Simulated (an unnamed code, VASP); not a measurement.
**K2CdBr: VASP beside the unnamed code**

```
CELL_PARAMETERS angstrom
-6.51620 0.00000 0.00000
0.00000 -4.33976 5.52686
0.00000 4.33976 5.52686
ATOMIC_POSITIONS crystal
K 0.75000 0.32130 0.01470
K 0.25000 0.01470 0.32130
K 0.75000 0.95470 0.68690
K 0.25000 0.68690 0.95470
Br 0.75000 0.77190 0.22810
Br 0.25000 0.22810 0.77190
Cd 0.00000 0.49070 0.49070
Cd 0.50000 0.49070 0.49070
```

The cell was built by a generator and needn't be a form met in nature.

Alike in both runs: task single point; functional r2SCAN; k mesh 3 × 3 × 3; no spin polarisation.

|  | VASP | unnamed code |
| --- | --- | --- |
| version | VASP 6.6.1 | unnamed code |
| potentials or method | VASP PAW PBE potentials, release 64 (K_sv, Br, Cd) | PAW plane waves |
| plane-wave cutoff (eV) | 520 | 500 |
| occupations | fermi-dirac, width 0.1 eV | fermi-dirac |
| valence electrons in the cell | 74 | 90 |

The unnamed code gave:

* gap on the k mesh at the Fermi level (eV): none
* pressure (GPa): 0.4
* largest component of the traceless stress (GPa): 2.94
* rms of the force components (eV/Å): 0.698

Q: Estimate VASP's values.

A: gap on the k mesh at the Fermi level (eV): none; pressure (GPa): 0.5; largest component of the traceless stress (GPa): 2.97; rms of the force components (eV/Å): 0.706.

Atom by atom the forces differ by 0.008 eV/Å (rms over components). A gap of «none» marks a metal or a gap that the smearing closes. The two sets of potentials don't hold the same shells in valence.

Caveats: the PAW data sets were made with another functional, which shifts forces and pressure a little (VASP).
